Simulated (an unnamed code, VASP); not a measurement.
## Cross-check of Si81C121 (amorphous Si0.40C0.60) between VASP and the unnamed code

One calculation is typed for both programs; each brings its own data sets. How far apart do they land? The cell is taken from a series of runs on this material, whose earlier steps may have relaxed, scaled, displaced or heated it; both programs get it as it stands.

Calculated with the unnamed code; plane waves, with VASP 6.6.1 beside it; PBEsol.

## Step 1: The starting structure

The cell holds 202 atoms: 81 Si and 121 C. Its edges and angles: a = 12.910 Å, b = 12.910 Å, c = 12.910 Å, α = 90.0°, β = 90.0°, γ = 90.0°. As first built, before any earlier steps moved the atoms or strained the cell (in the runner's words): 202 atoms (81 Si, 121 C) placed at random at 2.88 g/cm^3, melted at 4500 K for 10 ps at fixed volume with the Erhart-Albe potential (Erhart and Albe, Phys. Rev. B 71, 035211 (2005)). Quenched from 4500 K to 700 K at 100 K/ps and fixed volume, held 5 ps, then minimised at fixed cell.

## Step 2: unnamed code: single point, PBEsol

The unnamed code runs on its PAW soft_1 files.

A single point takes one fixed geometry, so differences don't come from the geometry; what else differs is listed under the comparison.

File input.yaml:

```yaml
crystal:
  lattice:
    - [12.9103, 0.0, 0.0]
    - [0.0, 12.9103, 0.0]
    - [0.0, 0.0, 12.9103]
  atoms:
    - { symbol: Si, position: [0.20006, 0.23198, 0.22021] }
    - { symbol: Si, position: [0.92919, 0.87538, 0.18492] }
    - { symbol: Si, position: [0.60734, 0.51675, 0.28989] }
    - { symbol: Si, position: [0.58834, 0.83175, 0.91888] }
    - { symbol: Si, position: [0.30576, 0.21157, 0.9869] }
    - { symbol: Si, position: [0.5668, 0.56344, 0.96047] }
    - { symbol: Si, position: [0.03474, 0.47972, 0.62998] }
    - { symbol: Si, position: [0.38915, 0.81564, 0.05268] }
    - { symbol: Si, position: [0.53731, 0.73855, 0.37155] }
    - { symbol: Si, position: [0.60251, 0.87468, 0.60118] }
    - { symbol: Si, position: [0.39132, 0.8734, 0.23325] }
    - { symbol: Si, position: [0.34064, 0.0356, 0.28225] }
    - { symbol: Si, position: [0.0826, 0.72728, 0.01656] }
    - { symbol: Si, position: [0.85273, 0.24678, 0.84477] }
    - { symbol: Si, position: [0.03856, 0.25757, 0.05826] }
    - { symbol: Si, position: [0.6888, 0.08518, 0.6235] }
    - { symbol: Si, position: [0.45472, 0.03905, 0.01939] }
    - { symbol: Si, position: [0.86066, 0.18227, 0.50715] }
    - { symbol: Si, position: [0.40452, 0.79176, 0.48973] }
    - { symbol: Si, position: [0.74373, 0.57712, 0.93785] }
    - { symbol: Si, position: [0.40721, 0.42745, 0.17786] }
    - { symbol: Si, position: [0.45396, 0.43965, 0.4414] }
    - { symbol: Si, position: [0.66887, 0.37895, 0.07934] }
    - { symbol: Si, position: [0.18299, 0.59099, 0.84521] }
    - { symbol: Si, position: [0.94138, 0.69555, 0.60506] }
    - { symbol: Si, position: [0.49206, 0.0461, 0.73446] }
    - { symbol: Si, position: [0.1684, 0.71384, 0.61901] }
    - { symbol: Si, position: [0.4554, 0.41588, 0.95177] }
    - { symbol: Si, position: [0.12208, 0.49593, 0.38194] }
    - { symbol: Si, position: [0.01191, 0.66184, 0.17868] }
[... 166 atom lines left out ...]
    - { symbol: C, position: [0.12326, 0.85065, 0.2721] }
    - { symbol: C, position: [0.12188, 0.94306, 0.63972] }
    - { symbol: C, position: [0.78456, 0.15837, 0.05124] }
    - { symbol: C, position: [0.26971, 0.25512, 0.70894] }
    - { symbol: C, position: [0.63234, 0.23448, 0.77889] }
    - { symbol: C, position: [0.38801, 0.36721, 0.54432] }
kpoints:
  mp_grid: { grid: [1, 1, 1] }
hamiltonian:
  xc: pbesol
  pseudopotentials: { kind: paw, paw: { folder: soft_1 }, xc_functional: pbe }
scf:
  occupations: { method: fermi_dirac, width: 0.05 }
output:
  forces: true
```

Launch:

```
$ dft run input.yaml --threads 8 --pin off --max-ram 15872MiB --backend cpu --events-out ev --progress --plain --runs-dir out
```

Numbers of over 12 decimals in the logs are rounded to 6 here.

The log of the run:

```text
Engine: dft, aarch64-unknown-linux-gnu
Pseudopotentials: kind: paw
Pseudopotential: Si, paw, valence charge 4, recommended cutoff 420 eV (normal), soft_1/Si.paw
Pseudopotential: C, paw, valence charge 4, recommended cutoff 420 eV (normal), soft_1/C.paw
Functional definition: PBEsol
  exchange = pbesol_x
  correlation = pbesol_c
Crystal: 202 atoms, lattice volume = 2151.835 Å³
Basis set: ecut = 420 eV, 42115 PW (Γ), exchange–correlation on 180×180×180 points (8 copies of the dense FFT grid, shifted against one another)
Bands: 606, of which v1, the nominal top of the filled ones, is band 404 counted from 1 (403 counted from 0)
Symmetry: 1 space group operations
Space group: P1 (ITA 1), of the structure as read, at distance tolerance 1.3e-4 Å
k-points: 1
Non-local potential: Si, projectors of the file, l = 0: 2, l = 1: 2, l = 2: 1
Non-local potential: C, projectors of the file, l = 0: 2, l = 1: 2, l = 2: 1
PAW form: soft (Blöchl's): semilocal exchange-correlation on the pseudo side does not see the compensation charge
PAW frozen core: Si, regenerated for the run's functional, and the local potential with it (the file was generated under x = pbe(κ = 0.804, μ = 0.219515), c = pbe(β = 0.066725))
PAW frozen core: C, regenerated for the run's functional, and the local potential with it (the file was generated under x = pbe(κ = 0.804, μ = 0.219515), c = pbe(β = 0.066725))
PAW one-centre angular grid: Si, 110 points (default); XC on 64 Gauss nodes
PAW one-centre angular grid: C, 110 points (default); XC on 64 Gauss nodes
Initial density: superposition of atomic densities (chi_scale 0.1, normalization cell, long waves kept (reshape's long-wave potential 1.00 eV rms))
Initial wavefunctions: pseudopotential atomic-orbital guess
Functional: x = pbesol(κ = 0.804, μ = 0.123457), c = pbesol(β = 0.046)
SCF iter   1: F=—  HF=-80160.713892 eV  |F-HF|=—  |Δ(HF+E_count)|=         —  Δρ=1.06e-1  dr2=6.52e2  ethr=3.10e-3  ⟨swp⟩=6.0  Hψ=2826  notcnv=0  defer=99
preconditioner: auto → Kerker (q_TF=auto, 2.317 Å⁻¹)  [metal: Δε(μ)=0.027 eV  Ē_g=11.521 eV  σ=0.050 eV  W_gap=0.14  n_scr=460 (ndim 8)  ℏωp=22.8 eV  f_vac=0.000  D(μ)=52.74/eV (n_scr^D=340)]
SCF iter   2: F=—  HF=-80095.421298 eV  |F-HF|=—  |Δ(HF+E_count)|=    6.53e1  Δρ=5.69e-2  dr2=2.68e2  ethr=3.10e-3  ⟨swp⟩=3.0  Hψ=1149  notcnv=0  defer=165
SCF iter   3: F=—  HF=-80060.616143 eV  |F-HF|=—  |Δ(HF+E_count)|=    3.48e1  Δρ=1.32e-2  dr2=1.74e1  ethr=3.10e-3  ⟨swp⟩=4.0  Hψ=1620  notcnv=0  defer=165
SCF iter   4: F=—  HF=-80058.844266 eV  |F-HF|=—  |Δ(HF+E_count)|=    1.77e0  Δρ=5.18e-3  dr2=2.72e0  ethr=2.15e-3  ⟨swp⟩=2.0  Hψ=493  notcnv=0  defer=165
SCF iter   5: F=—  HF=-80058.627822 eV  |F-HF|=—  |Δ(HF+E_count)|=   2.16e-1  Δρ=1.96e-3  dr2=2.58e-1  ethr=3.36e-4  ⟨swp⟩=4.0  Hψ=643  notcnv=0  defer=165
SCF iter   6: F=—  HF=-80058.603453 eV  |F-HF|=—  |Δ(HF+E_count)|=   2.44e-2  Δρ=7.76e-4  dr2=4.12e-2  ethr=3.19e-5  ⟨swp⟩=5.0  Hψ=1085  notcnv=0  defer=164
SCF iter   7: F=—  HF=-80058.601229 eV  |F-HF|=—  |Δ(HF+E_count)|=   2.22e-3  Δρ=2.48e-4  dr2=4.41e-3  ethr=5.10e-6  ⟨swp⟩=3.0  Hψ=867  notcnv=0  defer=164
SCF iter   8: F=—  HF=-80058.601191 eV  |F-HF|=—  |Δ(HF+E_count)|=   3.83e-5  Δρ=7.97e-5  dr2=4.95e-4  ethr=5.45e-7  ⟨swp⟩=3.0  Hψ=922  notcnv=0  defer=164
SCF iter   9: F=—  HF=-80058.601195 eV  |F-HF|=—  |Δ(HF+E_count)|=   3.85e-6  Δρ=2.69e-5  dr2=5.41e-5  ethr=6.13e-8  ⟨swp⟩=2.0  Hψ=506  notcnv=0  defer=164
SCF iter  10: F=—  HF=-80058.601083 eV  |F-HF|=—  |Δ(HF+E_count)|=   1.12e-4  Δρ=9.35e-6  dr2=4.22e-6  ethr=6.70e-9  ⟨swp⟩=3.0  Hψ=1203  notcnv=0  defer=164
SCF iter  11: F=—  HF=-80058.601083 eV  |F-HF|=—  |Δ(HF+E_count)|=   2.41e-7  Δρ=2.98e-6  dr2=6.13e-7  ethr=5.22e-10  ⟨swp⟩=3.0  Hψ=859  notcnv=0  defer=164
SCF iter  12: F=-80058.601082 eV  HF=-80058.601083 eV  |F-HF|=4.49e-8  |Δ(HF+E_count)|=   1.59e-8  Δρ=9.90e-7  dr2=7.14e-8  ethr=1.24e-11  ⟨swp⟩=4.0  Hψ=1703  notcnv=0
SCF 1 converged in 12 iterations: F = -80058.601082 eV  dr2 = 7.14e-8
  greatest PAW one-centre occupation: 0.679 electrons in one spin orbital (limit 2), on the C atom at site 134 (counted from 0), in its partial waves of l = 0
SCF converged after 12 iterations
Free energy (F): -80058.601082 eV
Harris-Foulkes:  -80058.601083 eV  (|F-HF|=4.49e-8)
Internal energy: -80058.124506 eV  (E = F + TS)
E sigma→0 (E₀):  -80058.362794 eV
Entropy (-TS):   -0.476577 eV (-2.359 meV/atom)
Fermi energy:    9.322732 eV
--- Per-component energies (eV) ---
  E_band       = 1575.874404
  E_kinetic    = 13985.014106
  E_local      = -17575.205769  (includes V_loc(G=0)·N_el)
  E_nonlocal   = 4682.420983
  E_hartree    = 6233.417632
  E_xc         = -10239.300349
  E_vxc        = -10941.563519  (∫ρ·V_xc dr)
  E_paw        = -51915.812782  (= ΣΔE_a)
  E_vpaw       = -1041.629179  (= ΣTr[D̂ρ^β])
[...]
atom  38  Si    -0.05960200     0.15019473     0.10334767
  atom  39  Si     0.90507167    -0.30518950    -0.55773511
  atom  40  Si     0.71879211    -0.28690213     0.34372475
  atom  41  Si     0.51723672    -0.66696018     0.46879429
  atom  42  Si     0.36312363     0.67990572    -0.15668112
  atom  43  Si     0.13654281     0.26719429    -0.09322169
  atom  44  Si    -0.23078531     0.02731610     0.40298414
  atom  45  Si     0.06681019     0.02766787     0.14610251
  atom  46  Si     0.35981209    -0.00619560    -0.42852699
  atom  47  Si    -0.05084698    -0.37077073    -0.03923022
  atom  48  Si     0.28434678     0.80845111     0.50302554
  atom  49  Si    -0.18237577    -0.18511510    -0.89537019
  atom  50  Si     0.14665483    -0.90447540    -0.34274144
  atom  51  Si    -0.85730304    -1.85069025    -0.37406984
  atom  52  Si     0.04703581    -0.19277007    -0.66041269
  atom  53  Si    -0.34013617     0.12262677    -0.05852170
  atom  54  Si     0.65120307    -1.02046420     0.45482442
  atom  55  Si     0.46617189     0.93703488     0.99461634
  atom  56  Si     0.35231356    -0.63892502    -0.41310100
  atom  57  Si    -0.32278249    -0.00399653    -0.87348626
  atom  58  Si    -1.31567362    -0.74758122    -0.30494042
  atom  59  Si    -0.08278265     1.18693616     0.05478465
  atom  60  Si    -0.07575192    -0.40075095     0.40038834
  atom  61  Si     0.83108865    -0.10373428     0.85785318
[...]
atom 195  C     -1.19396015    -0.93631588     1.25342630
  atom 196  C     -1.05011403    -0.18028356    -0.96799058
  atom 197  C      0.30257184    -0.13161928     0.91031071
  atom 198  C      0.78420285     0.51455450    -1.53613874
  atom 199  C     -1.33532275    -0.99733180     0.91426910
  atom 200  C      1.13650418    -0.62300480     0.15792104
  atom 201  C     -0.11699387     0.14535704     0.30758950
  atom 202  C      0.54236874    -0.00993116    -0.98114726
  max |Σ_I F_I| component: 4.63e-5 eV/Å
```

Elapsed: 23 s, on 8 threads of Arm Neoverse V2, shared host; peak memory 3.3 GiB.

## Step 3: VASP: single point, PBEsol

The same cell, functional, mesh and smearing now go to VASP, with its own data sets.

Lines of VASP's logs that name or quote its potential files are left out.

File INCAR:

```
SYSTEM = Si81C121
PREC = Accurate
ENCUT = 520
EDIFF = 1E-06
NELM = 120
ISMEAR = -1
SIGMA = 0.05
LREAL = Auto
ALGO = Normal
GGA = PS
NBANDS = 545
LORBIT = 11
LWAVE = .FALSE.
LCHARG = .FALSE.
ISIF = 2
LASPH = .TRUE.
GGA_COMPAT = .FALSE.
```

File POSCAR:

```
Si81C121
1.0
   12.9103000000      0.0000000000      0.0000000000
    0.0000000000     12.9103000000      0.0000000000
    0.0000000000      0.0000000000     12.9103000000
Si C
81 121
Direct
    0.2000600000      0.2319800000      0.2202100000
    0.9291900000      0.8753800000      0.1849200000
    0.6073400000      0.5167500000      0.2898900000
    0.5883400000      0.8317500000      0.9188800000
    0.3057600000      0.2115700000      0.9869000000
    0.5668000000      0.5634400000      0.9604700000
    0.0347400000      0.4797200000      0.6299800000
    0.3891500000      0.8156400000      0.0526800000
    0.5373100000      0.7385500000      0.3715500000
    0.6025100000      0.8746800000      0.6011800000
    0.3913200000      0.8734000000      0.2332500000
    0.3406400000      0.0356000000      0.2822500000
    0.0826000000      0.7272800000      0.0165600000
    0.8527300000      0.2467800000      0.8447700000
    0.0385600000      0.2575700000      0.0582600000
    0.6888000000      0.0851800000      0.6235000000
    0.4547200000      0.0390500000      0.0193900000
    0.8606600000      0.1822700000      0.5071500000
    0.4045200000      0.7917600000      0.4897300000
    0.7437300000      0.5771200000      0.9378500000
    0.4072100000      0.4274500000      0.1778600000
    0.4539600000      0.4396500000      0.4414000000
    0.6688700000      0.3789500000      0.0793400000
    0.1829900000      0.5909900000      0.8452100000
    0.9413800000      0.6955500000      0.6050600000
    0.4920600000      0.0461000000      0.7344600000
    0.1684000000      0.7138400000      0.6190100000
    0.4554000000      0.4158800000      0.9517700000
    0.1220800000      0.4959300000      0.3819400000
    0.0119100000      0.6618400000      0.1786800000
[... 166 atom lines left out ...]
    0.1232600000      0.8506500000      0.2721000000
    0.1218800000      0.9430600000      0.6397200000
    0.7845600000      0.1583700000      0.0512400000
    0.2697100000      0.2551200000      0.7089400000
    0.6323400000      0.2344800000      0.7788900000
    0.3880100000      0.3672100000      0.5443200000
```

File KPOINTS:

```
Automatic mesh
0
Gamma
1 1 1
0 0 0
```

The projector-augmented-wave data sets are Si and C (PBE family, release 64).

Launch:

```
$ export OMP_NUM_THREADS=3
$ mpirun -np 1 vasp_gam
```

The log of the run:

```text
[banner, memory and clock lines left out]
running    1 mpi-ranks, on    1 nodes
[...]
Offloading initialized ...    1 GPUs detected
[...]
|                                                                             |
|               ----> ADVICE to this user running VASP <----                  |
|                                                                             |
|     You enforced a specific xc type in the INCAR file but a different       |
|     [... a line on the potential file left out ...]
|     I HOPE YOU KNOW WHAT YOU ARE DOING!                                     |
|                                                                             |

 LDA part: xc-table for (Slater+PW92), standard interpolation
 POSCAR, INCAR and KPOINTS ok, starting setup
[...]
entering main loop
       N       E                     dE             d eps       ncg     rms          rms(c)
DAV:   1     0.490653759926E+04    0.49065E+04   -0.42463E+05  1090   0.142E+03
DAV:   2    -0.100280414141E+04   -0.59093E+04   -0.55580E+04  1379   0.291E+02
DAV:   3    -0.160030352021E+04   -0.59750E+03   -0.57658E+03  1340   0.870E+01
DAV:   4    -0.162035387691E+04   -0.20050E+02   -0.19794E+02  1316   0.172E+01
[...]
DAV:  19    -0.150068427701E+04    0.56539E-05   -0.75786E-05  1252   0.135E-02    0.129E-02
DAV:  20    -0.150068427679E+04    0.22352E-06   -0.19375E-05  1268   0.622E-03    0.717E-03
DAV:  21    -0.150068427657E+04    0.21626E-06   -0.43102E-06   924   0.312E-03
   1 F= -.15006843E+04 E0= -.15004460E+04  d E =-.476494E+00
```

From OUTCAR (step 3):

```text
  FREE ENERGIE OF THE ION-ELECTRON SYSTEM (eV)
  ---------------------------------------------------
  free  energy   TOTEN  =     -1500.6842765735 eV

  energy  without entropy=    -1500.2077825542  energy(sigma->0) =    -1500.44602956

[... 1 further part left out ...]
```

The run ends at a pressure of 1.42 GPa, with forces up to 3.4 eV/Å.

## Step 4: Differences

Known differences besides the potentials themselves: the cutoff is 420 eV in the unnamed code and 520 eV in VASP (PREC = Accurate, projectors in real space); the unnamed code makes its cores anew for this functional, VASP keeps those of its PBE data sets. Total energies have different zeros and are not compared.

Forces on 9 of the 202 atoms, those with the largest forces and the largest differences (eV/Å; atoms numbered as in POSCAR):

| atom | unnamed code x, y, z | VASP x, y, z |
| --- | --- | --- |
| C83 | 1.127, -1.894, 2.161 | 1.110, -1.857, 2.150 |
| C89 | 2.114, 2.630, 0.148 | 2.088, 2.638, 0.152 |
| C99 | 1.247, 0.349, 0.019 | 1.300, 0.361, 0.024 |
| C129 | 2.004, -2.713, 0.397 | 2.008, -2.737, 0.390 |
| C148 | 0.969, -3.129, 0.921 | 0.929, -3.163, 0.905 |
| C149 | 0.398, 2.507, -1.367 | 0.411, 2.471, -1.333 |
| C151 | 0.145, 1.821, -0.509 | 0.130, 1.783, -0.472 |
| C154 | -1.427, 2.350, -1.026 | -1.421, 2.328, -1.018 |
| C162 | 1.622, -2.592, 0.185 | 1.604, -2.583, 0.162 |

The forces differ by 16 meV/Å r.m.s., which is 2.0 % of the r.m.s. force of 0.816 eV/Å (both taken over all components).

## Step 5: Outcome

| Item | Value |
| --- | --- |
| r.m.s. force difference (single point, PBEsol) | 2.0 % of the r.m.s. force |

What this shows: The r.m.s. force difference is 2.0 % of the r.m.s. force (single point, PBEsol), within the 3 % picked in this series as the mark of a large difference. How closely two codes agree says nothing of how well the functional describes the real material.

[Lines on the potential files, build, host, timing and source positions are cut from VASP's logs without a mark.]

[Logs are printed without paths, hosts, clocks, repeated set-up lines and the standing remarks that a program may print on its own settings, such as how far it seeks lower states.]

[Hosts, paths, dates, database ids (printed as entryN), source tags and the programs' standing remarks are cut or masked in the printed files.]

[VASP runs that did not converge can be left out without a line of their own.]
